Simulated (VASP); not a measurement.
The cell holds one KCl (rock salt) (110) slab, with vacuum along c, ions free to move until forces fall under 0.03 eV/Å, no reconstruction beyond this cell, dipole correction on. Ionisation potential and electron affinity count from the cell's own band edges, surface states included.

Input:

```
KCl
1.0
    4.51223     0.00000     0.00000
    0.00000     6.38125     0.00000
    0.00000     0.00000    28.75429
K Cl
6 6
Direct
  0.00000   0.00000   0.30722
  0.50000   0.50000   0.37932
  0.00000   0.00000   0.46105
  0.50000   0.50000   0.53895
  0.00000   0.00000   0.62068
  0.50000   0.50000   0.69278
  0.50000   0.00000   0.38014
  0.00000   0.50000   0.30498
  0.50000   0.00000   0.53869
  0.00000   0.50000   0.46131
  0.50000   0.00000   0.69502
  0.00000   0.50000   0.61986
```

These are PBE GGA, VASP's PBE PAW potentials (set 64) (plane waves; VASP) values and carry that method's errors. Settings: 400 eV cut-off, 5×3×1 Γ-centred mesh, Gaussian smearing of 0.050 eV, potentials K_sv Cl.

Slab and bulk use different k-meshes, so the surface energy is good to a few per cent at best.

- surface energy: 0.25 J/m²
- ionisation potential: 5.76 eV
- electron affinity: 1.44 eV
- band gap (on the k-mesh): 4.32 eV

The cell is a thin slab with vacuum, built from KCl (rock salt): (110) face.
